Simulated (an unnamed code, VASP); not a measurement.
**Cross-check of BP between VASP and the unnamed code**

Aim: how closely do two programs agree when they are given the same cell, functional and k mesh? The cell is generated by rule, not measured, and may not be a known phase. The structure shown is the end of the unnamed-code relaxation below.

Program: the unnamed code. Level of theory: plane waves, with VASP 6.6.1 beside it; r2SCAN. Results are calculated unless marked as measured.

### Step 1. Starting point

Symmetry: I-4m2, No. 119, tetragonal system. The conventional cell has a = 3.111 Å, b = 3.111 Å, c = 4.592 Å, α = 90.00°, β = 90.00°, γ = 90.00°. Nearest to B lie 4 P at 1.93 Å. P has 4 B at 1.93 Å nearest. Farther neighbours are not listed.

### Step 2. The unnamed code: relaxation, r2SCAN

The unnamed code runs on its default PAW (the set named soft_2) files.

This run makes the geometry at which the two programs are then compared.

input.yaml reads:

```yaml
crystal:
  lattice:
    - [3.111, 0.0, 0.0]
    - [0.0, 3.111, 0.0]
    - [0.0, 0.0, 4.6552671252]
  atoms:
    - { symbol: B, position: [0.0, 0.0, 0.0] }
    - { symbol: P, position: [0.5, 0.0, 0.25] }
    - { symbol: B, position: [0.5, 0.5, 0.5] }
    - { symbol: P, position: [0.0, 0.5, 0.75] }
kpoints:
  mp_grid: { grid: [8, 8, 6] }
scf:
  occupations: { method: fixed }
  max_iter: 120
hamiltonian:
  xc: r2scan
output: {}
relax:
  f_tol: 0.01
  max_steps: 40
  cell: { fix: [a, b, angles] }
```

Launch:

```
dft run input.yaml --threads 4 --pin off --max-ram 10240MiB --backend cpu --events-out ev --progress --plain --runs-dir out
```

Numbers of over 12 decimals in the logs are rounded to 6 here.

What it wrote:

```text
Engine: dft, x86_64-unknown-linux-gnu
Pseudopotentials: kind: paw
Pseudopotential: B, paw, valence charge 3, recommended cutoff 500 eV (meta_gga), B.paw
Pseudopotential: P, paw, valence charge 5, recommended cutoff 500 eV (meta_gga), P.paw
Functional definition: r2SCAN
  parameter k0 = 0.174
  parameter k1 = 0.065
  parameter a1 = 4.9479
  exchange = r2scan_x(k0 = k0, k1 = k1, a1 = a1)
  correlation = r2scan_c
Crystal: 4 atoms, lattice volume = 45.055 Å³
Basis set: ecut = 500 eV, 1157 PW (Γ), exchange–correlation on 96×96×144 points (64 copies of the dense FFT grid, shifted against one another)
Bands: 12, of which v1, the nominal top of the filled ones, is band 8 counted from 1 (7 counted from 0)
Symmetry: 16 space group operations
Space group: I-4m2 (ITA 119), of the structure as read, at distance tolerance 3.6e-5 Å
k-points: 60 of 384 (time reversal used)
Non-local potential: B, projectors of the file, l = 0: 2, l = 1: 2, l = 2: 1
Non-local potential: P, projectors of the file, l = 0: 2, l = 1: 2, l = 2: 2
PAW form: soft (Blöchl's): semilocal exchange-correlation on the pseudo side does not see the compensation charge
PAW frozen core: B, regenerated for the run's functional (the file was generated under x = pbe(κ = 0.804, μ = 0.219515), c = pbe(β = 0.066725))
PAW frozen core: P, regenerated for the run's functional (the file was generated under x = pbe(κ = 0.804, μ = 0.219515), c = pbe(β = 0.066725))
PAW one-centre angular grid: B, 302 points (default); XC on 160 Gauss nodes
PAW one-centre angular grid: P, 302 points (default); XC on 160 Gauss nodes
Initial density: superposition of atomic densities (neutral atoms: chi_scale 0, normalization atom), corrected by the library's trained network
Initial wavefunctions: pseudopotential atomic-orbital guess
Functional: x = r2scan, c = r2scan; τ floored in thin density (d = 2e-4 eV/Å³)
SCF iter   1: F=—  HF=-1833.170774 eV  |F-HF|=—  |Δ(HF+E_count)|=         —  Δρ=4.36e-3  dr2=4.17e-3  dr2_τ=2.90e-1  ethr=1.77e-3  ⟨swp⟩=5.0  Hψ=4289  notcnv=0  defer=111
preconditioner: auto → none  [insulator: Δε(μ)=0.901 eV  Ē_g=11.636 eV  n_scr=6 (ndim 8)  ℏωp=22.1 eV  f_vac=0.000  ε∞_Penn≈4.6]
SCF iter   2: F=—  HF=-1833.247461 eV  |F-HF|=—  |Δ(HF+E_count)|=   7.67e-2  Δρ=3.01e-3  dr2=1.88e-3  dr2_τ=6.91e-5  ethr=2.61e-5  ⟨swp⟩=3.0  Hψ=1920  notcnv=0  defer=119
SCF iter   3: F=—  HF=-1833.247716 eV  |F-HF|=—  |Δ(HF+E_count)|=   2.55e-4  Δρ=1.18e-3  dr2=4.87e-4  dr2_τ=3.25e-5  ethr=1.18e-5  ⟨swp⟩=2.1  Hψ=1240  notcnv=0  defer=120
SCF iter   4: F=—  HF=-1833.247678 eV  |F-HF|=—  |Δ(HF+E_count)|=   3.85e-5  Δρ=3.23e-4  dr2=2.34e-5  dr2_τ=1.15e-6  ethr=3.04e-6  ⟨swp⟩=2.6  Hψ=1208  notcnv=0  defer=118
SCF iter   5: F=—  HF=-1833.247683 eV  |F-HF|=—  |Δ(HF+E_count)|=   5.72e-6  Δρ=2.66e-5  dr2=7.54e-8  dr2_τ=2.41e-8  ethr=1.47e-7  ⟨swp⟩=2.3  Hψ=1196  notcnv=0  defer=110
SCF iter   6: F=-1833.247684 eV  HF=-1833.247684 eV  |F-HF|=1.20e-8  |Δ(HF+E_count)|=   2.22e-7  Δρ=1.13e-5  dr2=2.75e-8  dr2_τ=1.24e-9  ethr=4.71e-10  ⟨swp⟩=2.7  Hψ=2767  notcnv=0
SCF 1 converged in 6 iterations: F = -1833.247684 eV  dr2 = 2.75e-8
  greatest PAW one-centre occupation: 0.775 electrons in one spin orbital (limit 2), on the P atom at site 3 (counted from 0), in its partial waves of l = 0
relax step   1: F+E_penalty+E_count = -1833.24768357 eV  Δ(F+E_penalty+E_count) = +0.000e0 eV  max|allowed force component| = 5.551e-17 eV/Å  Δτ_max = 0.0000 Å  P = +6.386 GPa  Ω = 45.055 Å³  fix = [a, b, alpha, beta, gamma]  reactions: a +12.428, b +12.428 GPa  (6 SCF iters, dr2 threshold 1.00e-7 eV, accepted)
[...]
relax step   2: F+E_penalty+E_count = -1833.25848697 eV  Δ(F+E_penalty+E_count) = -1.080e-2 eV  max|allowed force component| = 2.394e-16 eV/Å  Δτ_max = 0.0000 Å  P = +8.706 GPa  Ω = 44.531 Å³  energy of the carried Pulay correction = +6.940e-5 eV  fix = [a, b, alpha, beta, gamma]  reactions: a +13.477, b +13.477 GPa  (4 SCF iters, dr2 threshold 4.00e-7 eV, accepted)
[...]
relax step   3: F+E_penalty+E_count = -1833.25873300 eV  Δ(F+E_penalty+E_count) = -2.460e-4 eV  max|allowed force component| = 1.180e-16 eV/Å  Δτ_max = 0.0000 Å  P = +9.115 GPa  Ω = 44.441 Å³  energy of the carried Pulay correction = +8.139e-5 eV  fix = [a, b, alpha, beta, gamma]  reactions: a +13.669, b +13.669 GPa  (4 SCF iters, dr2 threshold 4.00e-7 eV, accepted)
[...]
relax step   4: F+E_penalty+E_count = -1833.25865391 eV  Δ(F+E_penalty+E_count) = +7.909e-5 eV  max|allowed force component| = 1.110e-16 eV/Å  Δτ_max = 0.0000 Å  P = +9.114 GPa  Ω = 44.441 Å³  fix = [a, b, alpha, beta, gamma]  reactions: a +13.668, b +13.668 GPa  stress off target by 5.71e-3 GPa on what of the cell is left free  SCF on the basis re-selected at this cell (its energy is not comparable with the rows above)  (4 SCF iters)
basis re-selected at this cell: Δ(F+E_penalty+E_count) = +7.909e-5 eV, ΔP = -0.001 GPa vs the last step (what re-selecting the basis moved, of the pressure what is left beyond the Pulay correction that the steps carried, after the strain that the cell walked since its last selection, with what the two solves' SCF thresholds leave and, on support functions, any second-order correction that the steps lacked; it is no m [...]
SCF converged after 4 iterations
Free energy (F): -1833.258654 eV
Harris-Foulkes:  -1833.258654 eV  (|F-HF|=9.32e-12)
Internal energy: -1833.258654 eV  (E = F + TS)
E sigma→0 (E₀):  -1833.258654 eV
Fermi energy:    10.100462 eV
--- Per-component energies (eV) ---
  E_band       = 46.210038
  E_kinetic    = 248.094264
  E_local      = -126.395932  (includes V_loc(G=0)·N_el)
  E_nonlocal   = 89.015388
  E_hartree    = 32.824197
  E_xc         = -183.878730
  E_vxc        = -218.665200  (∫ρ·V_xc dr)
  E_paw        = -1311.947999  (= ΣΔE_a)
  E_vpaw       = -21.456576  (= ΣTr[D̂ρ^β])
  E_aug_tail   = -0.000002  (compensation charges beyond the density's cutoff)
  E_vtau       = 9.969720  (kinetic-family band-sum trace: ∫τ·v_τ [+ j·A + Jᵃ·Aᵃ] dr)
  E_ewald      = -580.751272
  E_core_change = -0.218568  (= ΣΔE_core)
  E_smearing   = -0.000000  (= −TS)
  E_closure    = 0.000000  (closes the sum)
  Σ components = -1833.258654   (vs F -1833.258654, Δ=0.00e0)
--- Forces (eV/Å), atoms counted from 1 ---
  atom   1  B      0.00000000     0.00000000     0.00000000
  atom   2  P      0.00000000     0.00000000    -0.00000000
  atom   3  B      0.00000000     0.00000000     0.00000000
  atom   4  P      0.00000000     0.00000000    -0.00000000
  max |Σ_I F_I| component: 2.78e-16 eV/Å
--- Stress (GPa, compression-positive) ---
       13.668336       0.000000      -0.000000
        0.000000      13.668336      -0.000000
       -0.000000      -0.000000       0.005713
  P = ⅓ Tr σ = 9.1141 GPa (91.141 kbar)
--- Relaxed structure (3 steps of the walk, 3 accepted, 1 SCFs on fresh bases) ---
  F+E_penalty+E_count = -1833.25865391 eV   max|allowed force component| = 1.110e-16 eV/Å   (the final SCF, on the basis selected at the relaxed cell)
  cell:  # Å, volume = 44.4410 Å³
    - [3.111, 0.0, 0]
    - [0.0, 3.111, 0]
    - [0, 0, 4.591811]
  atoms:
    - { symbol: B, position: [0, 0, 0] }
    - { symbol: P, position: [0.5, 0, 0.25] }
    - { symbol: B, position: [0.5, 0.5, 0.5] }
    - { symbol: P, position: [0, 0.5, 0.750000] }
```

Wall time 3.7 s (4 threads of Intel Xeon 6975P-C (Granite Rapids), shared host); peak memory 0.53 GiB.

### Step 3. VASP: single point, r2SCAN

The same cell, functional and mesh now go to VASP, with its own data sets.

Lines of VASP's logs that name or quote its potential files are left out.

INCAR reads:

```
SYSTEM = BP
PREC = Accurate
ENCUT = 550
EDIFF = 1E-06
NELM = 120
ISMEAR = 0
SIGMA = 0.01
LREAL = .FALSE.
ALGO = Normal
METAGGA = R2SCAN
LASPH = .TRUE.
NBANDS = 14
LORBIT = 11
LWAVE = .FALSE.
LCHARG = .FALSE.
ISIF = 2
GGA_COMPAT = .FALSE.
EFERMI = MIDGAP
LMIXTAU = .TRUE.
```

POSCAR reads:

```
BP
1.0
    3.1110000000      0.0000000000      0.0000000000
    0.0000000000      3.1110000000      0.0000000000
    0.0000000000      0.0000000000      4.5918110480
B P
2 2
Direct
    0.0000000000      0.0000000000      0.0000000000
    0.5000000000      0.5000000000      0.5000000000
    0.5000000000      0.0000000000      0.2500000000
    0.0000000000      0.5000000000      0.7500000000
```

KPOINTS reads:

```
Automatic mesh
0
Gamma
8 8 6
0 0 0
```

Potentials, in the order of the species: B and P (PBE family, release 64).

Launch:

```
mpirun -np 1 vasp_std
```

What it wrote:

```text
[banner, memory and clock lines left out]
running    1 mpi-ranks, on    1 nodes
 distrk:  each k-point on    1 cores,    1 groups
 distr:  one band on    1 cores,    1 groups

 POSCAR found type information on POSCAR B P
 POSCAR found :  2 types and       4 ions
|                                                                             |
|               ----> ADVICE to this user running VASP <----                  |
|                                                                             |
|     You enforced a specific xc type in the INCAR file but a different       |
|     [... a line on the potential file left out ...]
|     I HOPE YOU KNOW WHAT YOU ARE DOING!                                     |
|                                                                             |

 LDA part: xc-table for (None), standard interpolation
 POSCAR, INCAR and KPOINTS ok, starting setup
 FFT: planning ... GRIDC
 FFT: planning ... GRID_SOFT
 FFT: planning ... GRID
 WAVECAR not read
 entering main loop
       N       E                     dE             d eps       ncg     rms          rms(c)
DAV:   1     0.274658855731E+02    0.27466E+02   -0.76595E+03  1680   0.111E+03
DAV:   2    -0.359323264585E+02   -0.63398E+02   -0.57407E+02  2330   0.176E+02
DAV:   3    -0.383755360415E+02   -0.24432E+01   -0.24257E+01  2208   0.336E+01
DAV:   4    -0.383936621478E+02   -0.18126E-01   -0.18118E-01  1998   0.340E+00
DAV:   5    -0.383938921064E+02   -0.22996E-03   -0.22993E-03  2184   0.360E-01    0.120E+01
DAV:   6    -0.344069360480E+02    0.39870E+01   -0.17264E+00  2052   0.967E+00    0.727E+00
DAV:   7    -0.342184867549E+02    0.18845E+00   -0.43008E-01  1890   0.544E+00    0.179E+00
DAV:   8    -0.342735088815E+02   -0.55022E-01   -0.48506E-01  1926   0.574E+00    0.523E-01
DAV:   9    -0.345091119311E+02   -0.23560E+00   -0.11778E-01  1746   0.299E+00    0.300E-01
DAV:  10    -0.345091070921E+02    0.48390E-05   -0.36734E-03  2130   0.604E-01    0.188E-01
DAV:  11    -0.345130736886E+02   -0.39666E-02   -0.41395E-03  1818   0.620E-01    0.481E-02
DAV:  12    -0.345147264522E+02   -0.16528E-02   -0.34110E-03  1776   0.642E-01    0.618E-02
DAV:  13    -0.345145596380E+02    0.16681E-03   -0.16693E-04  1980   0.119E-01    0.494E-02
DAV:  14    -0.345145454349E+02    0.14203E-04   -0.29897E-06  2160   0.136E-02    0.502E-02
DAV:  15    -0.345145915658E+02   -0.46131E-04   -0.25884E-06  1724   0.179E-02    0.344E-02
DAV:  16    -0.345147833843E+02   -0.19182E-03   -0.76014E-05  1746   0.936E-02    0.153E-02
DAV:  17    -0.345147833240E+02    0.60363E-07   -0.40782E-06  2124   0.174E-02
   1 F= -.34514783E+02 E0= -.34514783E+02  d E =0.000000E+00
```

From OUTCAR (step 3):

```text
ion  position               nearest neighbor table
   1  0.000  0.000  0.000-   3 1.93   4 1.93   4 1.93   3 1.93
   2  0.500  0.500  0.500-   3 1.93   4 1.93   3 1.93   4 1.93
   3  0.500  0.000  0.250-   1 1.93   2 1.93   2 1.93   1 1.93
   4  0.000  0.500  0.750-   1 1.93   2 1.93   1 1.93   2 1.93

  LATTYP: Found a simple tetragonal cell.
 ALAT       =     3.1110000000
 C/A-ratio  =     1.4759919794

 Subroutine GETGRP returns: Found  8 space group operations
 (whereof  8 operations were pure point group operations)

The static configuration has the point symmetry D_2d.

 Found     60 irreducible k-points:

   k-points           NKPTS =     60   k-points in BZ     NKDIM =     60   number of bands    NBANDS=     14

   dimension x,y,z NGX =    24 NGY =   24 NGZ =   36
   dimension x,y,z NGXF=    48 NGYF=   48 NGZF=   72

   ENCUT  =  550.0 eV  40.42 Ry    6.36 a.u.   5.95  5.95  8.78*2*pi/ulx,y,z

   NELECT =      16.0000    total number of electrons

 k-points in reciprocal lattice and weights: Automatic mesh
   0.00000000  0.00000000  0.00000000       0.003
   0.12500000  0.00000000  0.00000000       0.010
   0.25000000  0.00000000  0.00000000       0.010
   0.37500000  0.00000000  0.00000000       0.010
   0.50000000  0.00000000  0.00000000       0.005
   0.12500000  0.12500000  0.00000000       0.010
   0.25000000  0.12500000  0.00000000       0.021
   0.37500000  0.12500000  0.00000000       0.021
   0.50000000  0.12500000  0.00000000       0.010
[...]
0.50000000  0.37500000  0.50000000       0.010
   0.50000000  0.50000000  0.50000000       0.003

 average (electrostatic) potential at core
       1 -25.3570       2 -25.3570       3 -83.7434       4 -83.7434

 E-fermi :   8.6957

 k-point     1 :       0.0000    0.0000    0.0000
  band No.  band energies     occupation
    ...
      4       3.7982      2.00000
      5       3.7982      2.00000
      6       7.6807      2.00000
      7       8.1612      2.00000
      8       8.1612      2.00000
      9       9.7803      0.00000
     10      10.3154      0.00000
     11      11.6481      0.00000
     12      11.6481      0.00000
     13      11.9017      0.00000
    ...

 k-point     2 :       0.1250    0.0000    0.0000
  band No.  band energies     occupation
    ...
      4       2.6686      2.00000
      5       3.9732      2.00000
      6       6.8467      2.00000
      7       6.9284      2.00000
      8       8.0820      2.00000
      9      10.1770      0.00000
     10      11.7888      0.00000
     11      11.8594      0.00000
     12      12.0353      0.00000
     13      12.7955      0.00000
    ...

 k-point     3 :       0.2500    0.0000    0.0000
  band No.  band energies     occupation
    ...
      4       1.1587      2.00000
      5       4.4824      2.00000
      6       4.6817      2.00000
      7       5.2729      2.00000
      8       7.7725      2.00000
      9      10.7550      0.00000
     10      12.4946      0.00000
     11      12.8563      0.00000
     12      13.7913      0.00000
     13      15.1602      0.00000
    ...

  Total        3.6385186      3.6385186     -0.1697355      0.0000000     -0.0000000      0.0000000
  in kB      131.1750250    131.1750250     -6.1192639      0.0000000     -0.0000000      0.0000000
  external PRESSURE =      85.4102621 kB  Pullay stress =       0.0000000 kB

  energy-cutoff  :      550.00
  volume of cell :       44.44
      direct lattice vectors                 reciprocal lattice vectors
     3.111000000  0.000000000  0.000000000     0.321440051  0.000000000  0.000000000
     0.000000000  3.111000000  0.000000000     0.000000000  0.321440051  0.000000000
     0.000000000  0.000000000  4.591811048     0.000000000  0.000000000  0.217778996

 POSITION                                       TOTAL-FORCE (eV/Angst)
 -----------------------------------------------------------------------------------
      0.00000      0.00000      0.00000        -0.000000      0.000000     -0.000000
      1.55550      1.55550      2.29591         0.000000     -0.000000     -0.000000
      1.55550      0.00000      1.14795        -0.000000     -0.000000      0.000000
      0.00000      1.55550      3.44386         0.000000      0.000000      0.000000
 -----------------------------------------------------------------------------------
    total drift:                               -0.000000      0.000000      0.000000

  FREE ENERGIE OF THE ION-ELECTRON SYSTEM (eV)
  ---------------------------------------------------
  free  energy   TOTEN  =       -34.5147833240 eV

  energy  without entropy=      -34.5147833240  energy(sigma->0) =      -34.51478332

 total charge
# of ion       s       p       d       tot
------------------------------------------
    1        0.691   1.334   0.000   2.025
    2        0.691   1.334   0.000   2.025
    3        0.986   1.619   0.000   2.605
    4        0.986   1.619   0.000   2.605
--------------------------------------------------
tot          3.355   5.906   0.000   9.261

[... 3 further parts left out ...]
```

The run ends at a pressure of 8.54 GPa.

### Step 4. Differences

Known differences besides the potentials themselves: VASP keeps PBE cores, the unnamed code makes them for the functional; fixed occupations in the unnamed code, narrow Gaussian smearing in VASP; the cutoff is 500 eV in the unnamed code and 550 eV in VASP; the unnamed code's pressure holds a Pulay correction, VASP's none. Total energies have different zeros and are not compared.

Both answers:

```
              quantity  unnamed  VASP  difference
        pressure (GPa)    9.11   8.54       +0.57
gap on the k mesh (eV)   1.040  1.069      -0.029
```

A gap on the mesh is an upper bound, since the band edges may lie between its points.

### Step 5. What came out

| Item | Value |
| --- | --- |
| difference in gap on the k mesh (single point, r2SCAN) | -0.029 eV |
| difference in pressure (single point, r2SCAN) | 0.57 GPa |

What this shows: The difference in pressure is 0.57 GPa (single point, r2SCAN), within the 1 GPa picked in this series as the mark of a large difference. Such differences can come from data sets, numerical settings and the points named under the comparisons, not from the functional's error against experiment.

[Lines on the potential files, build, host, timing and source positions are cut from VASP's logs without a mark.]

[Logs are printed without paths, hosts, clocks, repeated set-up lines and the standing remarks that a program may print on its own settings, such as how far it seeks lower states.]

[Hosts, paths, dates, database ids (printed as entryN), source tags and the programs' standing remarks are cut or masked in the printed files.]

[VASP runs that did not converge can be left out without a line of their own.]
